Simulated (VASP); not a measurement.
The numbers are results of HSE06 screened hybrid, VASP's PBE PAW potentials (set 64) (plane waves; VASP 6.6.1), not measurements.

A VASP calculation is set up with these files.

### INCAR
```
AEXX = 0.25
ALGO = Normal
EDIFF = 1E-5
ENCUT = 400
GGA = PE
HFSCREEN = 0.2
ISIF = 0
ISMEAR = 0
ISYM = 0
LASPH = .TRUE.
LCHARG = .FALSE.
LHFCALC = .TRUE.
LMAXMIX = 4
LREAL = Auto
LWAVE = .FALSE.
NELM = 50
NELMIN = 4
PREC = Normal
PRECFOCK = Fast
SIGMA = 0.05
SYSTEM = CGe63
```

File POSCAR:
```
CGe63
1.0
 11.5673955220   0.0000000000   0.0000000000
  0.0000000000  11.5673955220   0.0000000000
  0.0000000000   0.0000000000  11.5673955220
Ge C
63 1
direct
  0.4995810474   0.0003395969   0.9991290417
  0.6242850674   0.1272890259   0.1288397750
  0.7489910953   0.2509833143   0.9997721611
  0.8721651110   0.3753754831   0.1290406114
  0.7488380369   0.0012483308   0.2492793670
  0.8720703932   0.1274823581   0.3769846094
  0.9992605268   0.0009510149   0.9992330629
  0.1257200670   0.1240923743   0.1257412117
  0.2492161614   0.2509215226   0.9984396562
  0.3753697067   0.3736119439   0.1263487830
  0.4991776043   0.5010477240   0.9992558643
  0.6260172932   0.6243461048   0.1268443532
  0.7488692549   0.7506782156   0.9987884883
  0.8758112752   0.8741855406   0.1256775190
  0.2493233793   0.9997307034   0.2493286731
  0.3752950486   0.1245490402   0.3752773723
  0.4994675008   0.2567417607   0.2554091350
  0.6067652551   0.3921993926   0.3939966373
  0.7427768142   0.5000305673   0.2557473395
  0.8746927228   0.6241468561   0.3754876976
  0.4991355896   0.0007613176   0.4991792920
  0.6262816112   0.1249052231   0.6262094070
  0.7423721154   0.2574496268   0.4994463494
  0.8746874620   0.3737272159   0.6258701974
  0.7492587200   0.0000549460   0.7491622466
  0.8755807063   0.1243626145   0.8755613494
  0.9991530114   0.5002927089   0.9990733971
  0.1289451368   0.6232723172   0.1287428912
  0.2497180892   0.7502706206   0.9995578647
  0.3763862542   0.8705816244   0.1289015625
  0.9984701862   0.2509511988   0.2492634819
  0.1264050690   0.3735843189   0.3754567469
  0.2555694529   0.5010463813   0.2555779710
  0.3936674870   0.6053662180   0.3937559588
  0.4983371720   0.7441075319   0.2558672976
  0.6259547054   0.8730133065   0.3754641793
  0.9991655424   0.0004942802   0.4996113005
  0.1289847588   0.1273333292   0.6243372981
  0.2555770341   0.2567705495   0.4995358621
  0.3943185712   0.3921070353   0.6067774928
  0.6070901490   0.6050496340   0.6067356925
  0.7429992321   0.7442677860   0.4998792963
  0.8723566489   0.8706352388   0.6244982516
  0.2493646995   0.0012000720   0.7488823707
  0.3770300888   0.1274225320   0.8721467803
  0.4996212043   0.2573736356   0.7425034183
  0.6259992327   0.3738212714   0.8747104240
  0.7424710684   0.5004501138   0.7423810687
  0.8721335307   0.6229810817   0.8721499636
  0.9998422618   0.7503491904   0.2494237385
  0.1288579821   0.8706452008   0.3764226296
  0.9992625413   0.5010535592   0.4991704161
  0.1268466623   0.6242688239   0.6261041163
  0.2557494528   0.7441153220   0.4984383485
  0.3755327856   0.8729313690   0.6259600418
  0.9997577747   0.2509406246   0.7489368666
  0.1290644448   0.3753577644   0.8720721725
  0.2559120773   0.4999408757   0.7426800565
  0.3757067057   0.6241332836   0.8744454726
  0.5001582926   0.7441468873   0.7426696189
  0.6245214867   0.8706044283   0.8721969006
  0.9988142009   0.7506583015   0.7489267962
  0.1257481361   0.8741565506   0.8758139952
  0.4989443041   0.5006362187   0.4988290587
```

### KPOINTS
```
Automatic
0
G
1 1 1
0 0 0
```

POTCAR, in this order: Ge C (PBE.64 set). Program: vasp_gam. Read from the step before: WAVECAR.

Output

**OUTCAR**
```
 ion  position               nearest neighbor table
   1  0.500  0.000  0.999-  45 2.52   2 2.55  61 2.55  30 2.56
   2  0.624  0.127  0.129-   5 2.48   3 2.52  17 2.54   1 2.55
   3  0.749  0.251  1.000-  47 2.48   4 2.52  26 2.52   2 2.52
   4  0.872  0.375  0.129-  31 2.48   3 2.52  19 2.54  27 2.55
   5  0.749  0.001  0.249-   2 2.48   6 2.52  36 2.52  14 2.52
   6  0.872  0.127  0.377-  37 2.52   5 2.52  31 2.52  23 2.55
   7  0.999  0.001  0.999-  26 2.48   8 2.51  14 2.52  63 2.52
   8  0.126  0.124  0.126-  15 2.48   7 2.51   9 2.52  31 2.52
   9  0.249  0.251  0.998-  57 2.48  10 2.52  45 2.52   8 2.52
  10  0.375  0.374  0.126-  17 2.47  33 2.52   9 2.52  11 2.53
  11  0.499  0.501  0.999-  59 2.48  12 2.52  10 2.53  47 2.53
  12  0.626  0.624  0.127-  19 2.47  35 2.52  13 2.52  11 2.52
  13  0.749  0.751  0.999-  61 2.48  12 2.52  14 2.52  49 2.52
  14  0.876  0.874  0.126-  50 2.48   7 2.52  13 2.52   5 2.52
  15  0.249  1.000  0.249-   8 2.48  16 2.52  30 2.52  51 2.52
  16  0.375  0.125  0.375-  21 2.48  39 2.51  17 2.51  15 2.52
  17  0.499  0.257  0.255-  10 2.47  16 2.51   2 2.54  18 2.56
  18  0.607  0.392  0.394-  64 2.14  23 2.53  17 2.56  19 2.57
  19  0.743  0.500  0.256-  12 2.47  20 2.51   4 2.54  18 2.57
  20  0.875  0.624  0.375-  52 2.48  19 2.51  42 2.51  50 2.52
  21  0.499  0.001  0.499-  16 2.48  55 2.53  36 2.53  22 2.53
  22  0.626  0.125  0.626-  25 2.48  23 2.51  46 2.51  21 2.53
  23  0.742  0.257  0.499-  24 2.51  22 2.51  18 2.53   6 2.55
  24  0.875  0.374  0.626-  56 2.48  23 2.51  48 2.51  52 2.53
  25  0.749  0.000  0.749-  22 2.48  26 2.52  43 2.52  61 2.52
  26  0.876  0.124  0.876-   7 2.48  25 2.52  56 2.52   3 2.52
  27  0.999  0.500  0.999-  49 2.52  57 2.55   4 2.55  28 2.55
  28  0.129  0.623  0.129-  33 2.51  50 2.52  29 2.52  27 2.55
  29  0.250  0.750  1.000-  63 2.48  30 2.51  28 2.52  59 2.52
  30  0.376  0.871  0.129-  35 2.51  29 2.51  15 2.52   1 2.56
  31  0.998  0.251  0.249-   4 2.48  32 2.52   6 2.52   8 2.52
  32  0.126  0.374  0.375-  39 2.47  33 2.52  31 2.52  52 2.53
  33  0.256  0.501  0.256-  28 2.51  10 2.52  32 2.52  34 2.56
  34  0.394  0.605  0.394-  64 2.10  33 2.56  35 2.57  54 2.57
  35  0.498  0.744  0.256-  30 2.51  36 2.51  12 2.52  34 2.57
  36  0.626  0.873  0.375-  42 2.47  35 2.51   5 2.52  21 2.53
  37  0.999  0.000  0.500-   6 2.52  38 2.55  43 2.55  51 2.56
  38  0.129  0.127  0.624-  44 2.48  56 2.52  39 2.54  37 2.55
  39  0.256  0.257  0.500-  32 2.47  16 2.51  38 2.54  40 2.56
...
```

### OSZICAR
```
       N       E                     dE             d eps       ncg     rms          rms(c)
DAV:   1    -0.335456459432E+03   -0.33546E+03   -0.21695E+01   322   0.115E+01    0.685E+00
DAV:   2    -0.335895404903E+03   -0.43895E+00   -0.63687E-01   339   0.119E+00    0.455E+00
DAV:   3    -0.335861274743E+03    0.34130E-01   -0.67186E-02   380   0.464E-01    0.268E+00
DAV:   4    -0.335852733101E+03    0.85416E-02   -0.21705E-02   364   0.257E-01    0.155E+00
DAV:   5    -0.335844197065E+03    0.85360E-02   -0.64077E-03   364   0.150E-01    0.890E-01
DAV:   6    -0.335840335124E+03    0.38619E-02   -0.26926E-03   364   0.101E-01    0.502E-01
DAV:   7    -0.335839162113E+03    0.11730E-02   -0.10369E-03   355   0.621E-02    0.281E-01
DAV:   8    -0.335838835622E+03    0.32649E-03   -0.29006E-04   355   0.325E-02    0.159E-01
DAV:   9    -0.335838748337E+03    0.87286E-04   -0.71097E-05   355   0.164E-02    0.901E-02
DAV:  10    -0.335838732012E+03    0.16325E-04   -0.25950E-05   267   0.100E-02    0.512E-02
DAV:  11    -0.335838734173E+03   -0.21613E-05   -0.10213E-05   195   0.652E-03
   1 F= -.33583873E+03 E0= -.33583633E+03  d E =-.480343E-02
```

### OUTCAR
```
------------------------ aborting loop because EDIFF is reached ----------------------------------------
  volume of cell :     1547.77
      direct lattice vectors                 reciprocal lattice vectors
    11.567395522  0.000000000  0.000000000     0.086449884  0.000000000  0.000000000
     0.000000000 11.567395522  0.000000000     0.000000000  0.086449884  0.000000000
     0.000000000  0.000000000 11.567395522     0.000000000  0.000000000  0.086449884
 POSITION                                       TOTAL-FORCE (eV/Angst)
 -----------------------------------------------------------------------------------
      5.77885      0.00393     11.55732         0.119034      0.121971      0.158580
      7.22135      1.47240      1.49034        -0.149628     -0.154690     -0.240564
      8.66388      2.90322     11.56476         0.180867      0.098397      0.284358
     10.08868      4.34212      1.49266        -0.108677     -0.074679     -0.280775
      8.66211      0.01444      2.88351         0.202358      0.183824      0.229340
     10.08758      1.47464      4.36073        -0.137504     -0.171121     -0.194099
     11.55884      0.01100     11.55852         0.200713      0.075224      0.194568
      1.45425      1.43543      1.45450        -0.176534     -0.049189     -0.172729
      2.88278      2.90251     11.54935         0.225322      0.080393      0.108970
      4.34205      4.32172      1.46153        -0.226116     -0.090229     -0.171880
      5.77418      5.79582     11.55879         0.222567      0.079651      0.204453
      7.24139      7.22206      1.46726        -0.209650     -0.080559     -0.186735
      8.66247      8.68339     11.55338         0.196108      0.060482      0.091123
     10.13086     10.11205      1.45376        -0.225419     -0.094325     -0.172436
      2.88402     11.56428      2.88408         0.206897      0.040109      0.202499
      4.34119      1.44071      4.34098        -0.197938     -0.032868     -0.193124
      5.77754      2.96983      2.95442         0.096612      0.065145      0.169377
      7.01869      4.53673      4.55751        -0.149709     -0.063655     -0.192701
      8.59199      5.78405      2.95833         0.236776      0.063780      0.143600
     10.11792      7.21975      4.34341        -0.209689     -0.075499     -0.201570
      5.77370      0.00881      5.77420         0.229436      0.070884      0.219002
      7.24445      1.44483      7.24361        -0.232306     -0.063030     -0.223885
      8.58731      2.97802      5.77729         0.247001      0.034768      0.203446
     10.11786      4.32305      7.23969        -0.213414     -0.084910     -0.190095
      8.66697      0.00064      8.66586         0.161296      0.006673      0.157724
     10.12819      1.43855     10.12796        -0.199452     -0.073199     -0.194672
     11.55760      5.78708     11.55668         0.171170      0.066137      0.165361
      1.49156      7.20964      1.48922        -0.252157     -0.108472     -0.249468
      2.88859      8.67868     11.56228         0.199427      0.094387      0.273528
      4.35381     10.07036      1.49106        -0.177669     -0.042782     -0.267748
     11.54970      2.90285      2.88333         0.113257      0.078610      0.220570
      1.46218      4.32140      4.34306        -0.173071     -0.090367     -0.221633
      2.95627      5.79580      2.95637         0.170517      0.019470      0.166452
      4.55371      7.00251      4.55473        -0.186924     -0.059885     -0.185122
      5.76446      8.60739      2.95972         0.230043      0.110732      0.177061
      7.24067     10.09849      4.34314        -0.211950     -0.108666     -0.197728
     11.55774      0.00572      5.77920         0.163386      0.123670      0.115115
      1.49202      1.47291      7.22196        -0.246683     -0.157318     -0.146741
      2.95636      2.97017      5.77833         0.170478      0.063608      0.091461
      4.56124      4.53566      7.01884        -0.205386     -0.057422     -0.148418
      7.02245      6.99885      7.01835        -0.139654     -0.014042     -0.128182
      8.59457      8.60924      5.78230         0.160861      0.071033      0.138278
     10.09089     10.07098      7.22382        -0.104013     -0.021728     -0.123467
      2.88450      0.01388      8.66262         0.234429      0.185871      0.195453
      4.36126      1.47395     10.08847        -0.200413     -0.167948     -0.136736
      5.77932      2.97714      8.58883         0.208424      0.034294      0.241955
      7.24118      4.32414     10.11812        -0.199020     -0.089631     -0.208274
      8.58846      5.78890      8.58742         0.218083      0.095885      0.212343
     10.08831      7.20627     10.08850        -0.114431     -0.065220     -0.110694
     11.56557      8.67959      2.88518         0.274872      0.094193      0.202119
      1.49055     10.07110      4.35423        -0.268173     -0.043615     -0.175551
     11.55887      5.79588      5.77410         0.211354      0.076947      0.217656
      1.46729      7.22116      7.24239        -0.192246     -0.080030     -0.206655
      2.95836      8.60748      5.76563         0.183930      0.112229      0.222925
      4.34394     10.09754      7.24073        -0.207713     -0.106590     -0.208148
     11.56459      2.90273      8.66325         0.291353      0.100504      0.174325
      1.49294      4.34191     10.08760        -0.284665     -0.074184     -0.103916
      2.96024      5.78301      8.59087         0.148391      0.063699      0.233481
      4.34595      7.21960     10.11506        -0.202130     -0.080968     -0.204535
      5.78553      8.60784      8.59075         0.137456      0.070949      0.162728
      7.22409     10.07063     10.08905        -0.126389     -0.022071     -0.098877
     11.55368      8.68316      8.66313         0.096841      0.060562      0.190139
      1.45458     10.11171     10.13089        -0.178033     -0.093405     -0.221155
      5.77149      5.79106      5.77015         0.197499      0.088214      0.190325
 -----------------------------------------------------------------------------------
    total drift:                               -0.125248      0.068262     -0.141959
  FREE ENERGIE OF THE ION-ELECTRON SYSTEM (eV)
  ---------------------------------------------------
  free  energy   TOTEN  =      -335.8387341731 eV

  energy  without entropy=     -335.8339307440  energy(sigma->0) =     -335.83633246

  exchange ACFDT corr.  =         0.00000000  see jH, gK, PRB 81, 115126
```
(Selected blocks of OUTCAR.)

The supercell is sampled at Γ alone, which is coarse: total energies, pressure and levels can be off, energies of defects by several tenths of an eV.

The cell is a supercell with a defect, built from Ge (diamond): C_Ge. The cell's shape comes from a PBE relaxation. The run is not spin-polarised, so no state with unpaired spins was tried.
